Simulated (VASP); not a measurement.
Method: modified Becke-Johnson potential (mBJ), VASP's PBE PAW potentials (set 64) (plane waves; VASP).

VASP ran on this input.

### KPOINTS
```
kpoints
0
G
 2 2 2
0 0 0
```

POSCAR:
```
Cd4Hg4Te8
9.3760370
  0.0000000000   0.7071067514   0.7071067514
  0.7073324769  -0.0001344253   0.7072411766
  0.7073324769   0.7072411766  -0.0001344253
Cd Te Hg
4 8 4
Cart
  1.4144446722   0.7071067514   0.7071067514
  0.3536715675   0.3538538184   0.0001660175
  0.7071121953   0.3535533757   0.3535533757
  0.3536715675   0.3532529329   0.7069407339
  0.1768422838   0.1768486355   0.1757785773
  0.5310842882   0.5297682447   0.1760804437
  0.5310842882   0.1773385066   0.5310263076
  0.8841747607   0.5293319529   0.5304020112
  0.1768422838   0.5302581158   0.5313281741
  0.5301472484   0.8844085264   0.5307207254
  0.5301472484   0.5298049764   0.8834927774
  0.8841747607   0.8848815498   0.8838114915
  1.0609781996   1.4142575588   1.0605697579
  1.4146492715   1.0606601270   1.0606601270
  1.0609781996   0.7070626953   1.0607504962
  0.7073167946   0.7071067514   0.7071067514
```

### INCAR
```
SYSTEM  =  Cd4Hg4Te8
PREC  =  Accurate; ENCUT  =  400; LREAL  =  Auto
LASPH  =  .TRUE.
EDIFF  =  1E-6; NELM  =  200; ALGO  =  Normal
LMAXMIX  =  6; LMIXTAU  =  .TRUE.
ISMEAR  =  0; SIGMA  =  0.05
METAGGA  =  MBJ
ISIF  =  0
LWAVE  =  .FALSE.; LCHARG  =  .FALSE.
```

POTCAR, in this order: Cd Te Hg (PBE.64 set). Program: vasp_std. Read from the step before: WAVECAR.

Output of the run:

### OUTCAR
```
 ion  position               nearest neighbor table
   1  0.000  1.000  1.000-   5 2.87   9 2.87   7 2.87   6 2.87
   2  0.000  0.000  0.500-   6 2.86   5 2.87   8 2.87  10 2.87
   3  0.000  0.500  0.500-   8 2.87  12 2.87   7 2.87   6 2.87
   4  0.500  0.500  0.000-   7 2.86   9 2.87  12 2.87  11 2.87
   5  0.124  0.124  0.126-   2 2.87   1 2.87  14 2.88  13 2.88
   6  0.124  0.125  0.625-   2 2.86   1 2.87   3 2.87  15 2.88
   7  0.125  0.625  0.125-   4 2.86   3 2.87   1 2.87  13 2.88
   8  0.124  0.626  0.624-   2 2.87   3 2.87  16 2.88  13 2.88
   9  0.626  0.126  0.124-   4 2.87   1 2.87  14 2.88  15 2.88
  10  0.626  0.125  0.625-   2 2.87  14 2.87  16 2.87  15 2.87
  11  0.625  0.625  0.125-   4 2.87  14 2.87  16 2.87  13 2.87
  12  0.626  0.624  0.626-   4 2.87   3 2.87  16 2.88  15 2.88
  13  1.000  0.500  1.000-  11 2.87   8 2.88   5 2.88   7 2.88
  14  0.500  1.000  1.000-  11 2.87  10 2.87   5 2.88   9 2.88
  15  0.500  1.000  0.500-  10 2.87   9 2.88  12 2.88   6 2.88
  16  0.500  0.500  0.500-  11 2.87  10 2.87   8 2.88  12 2.88
  LATTYP: Found a body centered orthorhombic cell.
 ALAT       =     9.3760366045
 B/A-ratio  =     1.0003802121
 C/A-ratio  =     1.4146650134
 Subroutine PRICEL returns:
 Original cell was already a primitive cell.
 Subroutine GETGRP returns: Found  4 space group operations
The static configuration has the point symmetry C_2 .
...
```

OSZICAR:
```
       N       E                     dE             d eps       ncg     rms          rms(c)
DAV:   1     0.792865515474E+04    0.79287E+04   -0.76759E+00   860   0.135E+01    0.885E+00
DAV:   2     0.792839471785E+04   -0.26044E+00   -0.83140E+00   860   0.977E+00    0.109E+01
DAV:   3     0.792885383524E+04    0.45912E+00   -0.23721E-01   904   0.164E+00    0.990E+00
DAV:   4     0.793085158767E+04    0.19978E+01   -0.11391E+00   886   0.335E+00    0.417E+00
DAV:   5     0.793185936746E+04    0.10078E+01   -0.23910E+00   880   0.372E+00    0.232E+00
DAV:   6     0.793241290890E+04    0.55354E+00   -0.11514E-01   884   0.885E-01    0.133E+00
DAV:   7     0.793296177340E+04    0.54886E+00   -0.91583E-02   884   0.863E-01    0.778E-01
DAV:   8     0.793352597105E+04    0.56420E+00   -0.25975E-02   878   0.481E-01    0.556E-01
DAV:   9     0.793369989257E+04    0.17392E+00   -0.43629E-02   878   0.614E-01    0.660E-01
DAV:  10     0.793379678545E+04    0.96893E-01   -0.50740E-03   910   0.218E-01    0.539E-01
DAV:  11     0.793384053850E+04    0.43753E-01   -0.46542E-04   922   0.708E-02    0.357E-01
DAV:  12     0.793394442509E+04    0.10389E+00   -0.50177E-03   884   0.217E-01    0.236E-01
DAV:  13     0.793389716319E+04   -0.47262E-01   -0.18833E-03   878   0.167E-01    0.117E-01
DAV:  14     0.793392565220E+04    0.28489E-01   -0.32471E-04   902   0.616E-02    0.146E-01
DAV:  15     0.793390518900E+04   -0.20463E-01   -0.34257E-04   890   0.779E-02    0.875E-02
DAV:  16     0.793395804087E+04    0.52852E-01   -0.27058E-04   884   0.749E-02    0.591E-02
DAV:  17     0.793394952478E+04   -0.85161E-02   -0.58588E-05   902   0.356E-02    0.263E-02
DAV:  18     0.793394918297E+04   -0.34181E-03   -0.23070E-06   696   0.442E-03    0.192E-02
DAV:  19     0.793394633766E+04   -0.28453E-02   -0.70555E-06   708   0.945E-03    0.180E-02
DAV:  20     0.793394528813E+04   -0.10495E-02   -0.53345E-06   684   0.763E-03    0.872E-03
DAV:  21     0.793394607696E+04    0.78883E-03   -0.10189E-06   540   0.374E-03    0.815E-03
DAV:  22     0.793394464403E+04   -0.14329E-02   -0.65998E-07   500   0.289E-03    0.355E-03
DAV:  23     0.793394497634E+04    0.33231E-03   -0.52376E-07   524   0.239E-03    0.316E-03
DAV:  24     0.793394448680E+04   -0.48954E-03   -0.13172E-07   466   0.131E-03    0.196E-03
DAV:  25     0.793394439967E+04   -0.87136E-04   -0.42167E-08   466   0.731E-04    0.118E-03
DAV:  26     0.793394457977E+04    0.18010E-03   -0.18677E-08   466   0.499E-04    0.688E-04
DAV:  27     0.793394465573E+04    0.75965E-04   -0.20185E-08   466   0.423E-04    0.496E-04
DAV:  28     0.793394475187E+04    0.96137E-04   -0.41704E-09   466   0.217E-04    0.167E-04
DAV:  29     0.793394471584E+04   -0.36028E-04   -0.95738E-10   466   0.110E-04    0.176E-04
DAV:  30     0.793394470862E+04   -0.72289E-05   -0.40630E-10   466   0.718E-05    0.107E-04
DAV:  31     0.793394472234E+04    0.13726E-04   -0.31392E-10   466   0.594E-05    0.102E-04
DAV:  32     0.793394472148E+04   -0.86317E-06   -0.16587E-10   460   0.396E-05
   1 F= 0.79339447E+04 E0= 0.79339447E+04  d E =-.280339E-15
```

### OUTCAR
```
------------------------ aborting loop because EDIFF is reached ----------------------------------------
  volume of cell :      583.24
      direct lattice vectors                 reciprocal lattice vectors
     0.000000000  6.629859064  6.629859064    -0.075392317  0.075416384  0.075416384
     6.631975474 -0.001260376  6.631119440     0.075392317 -0.075387721  0.075387721
     6.631975474  6.631119440 -0.001260376     0.075392317  0.075387721 -0.075387721
  FREE ENERGIE OF THE ION-ELECTRON SYSTEM (eV)
  ---------------------------------------------------
  free  energy   TOTEN  =      7933.9447214783 eV

  energy  without entropy=     7933.9447214783  energy(sigma->0) =     7933.94472148

     CMBJ =    1.0000

     CMBJA=   -0.0120

     CMBJB=    1.0230

     CMBJE=    0.5000

    CMBJ =    1.2543
```
(Selected blocks of OUTCAR.)

OUTCAR:
```
 val. band max:        2.2361088941   @ k =   0.0000   0.0000   0.0000

 cond. band min:       2.8639324772   @ k =   0.0000   0.0000   0.0000


 Fermi energy:         2.5132160082

 k-point     1 :       0.0000    0.0000    0.0000
  band No.  band energies     occupation
      1      -8.6528      2.00000
      2      -8.3246      2.00000
      3      -8.2924      2.00000
      4      -8.2889      2.00000
      5      -8.2621      2.00000
      6      -8.1834      2.00000
      7      -8.1821      2.00000
      8      -8.1811      2.00000
      9      -6.1063      2.00000
     10      -6.1013      2.00000
     11      -6.0908      2.00000
     12      -6.0750      2.00000
     13      -6.0559      2.00000
     14      -5.9830      2.00000
     15      -5.9807      2.00000
     16      -5.9682      2.00000
     17      -5.9559      2.00000
     18      -5.9433      2.00000
     19      -5.9322      2.00000
     20      -5.9303      2.00000
     21      -5.9255      2.00000
     22      -5.9203      2.00000
     23      -5.9086      2.00000
     24      -5.8814      2.00000
     25      -5.8570      2.00000
     26      -5.8182      2.00000
     27      -5.7171      2.00000
     28      -5.6522      2.00000
     29      -4.3878      2.00000
     30      -4.3870      2.00000
     31      -4.3539      2.00000
     32      -4.3209      2.00000
     33      -4.2740      2.00000
     34      -4.1772      2.00000
     35      -4.1488      2.00000
     36      -4.1471      2.00000
     37      -4.1239      2.00000
     38      -4.0715      2.00000
     39      -4.0644      2.00000
     40      -4.0568      2.00000
     41      -4.0430      2.00000
     42      -4.0213      2.00000
     43      -4.0065      2.00000
     44      -4.0057      2.00000
     45      -3.9722      2.00000
     46      -3.9368      2.00000
     47      -3.8449      2.00000
     48      -3.7847      2.00000
     49      -2.2812      2.00000
     50      -2.2503      2.00000
     51      -2.2030      2.00000
...
```

mBJ is a potential without an energy functional, so only the levels count. Unless said otherwise, spin-orbit coupling is left out, though it shifts the bands of the heavy elements here.

The cell's shape comes from a PBE relaxation.
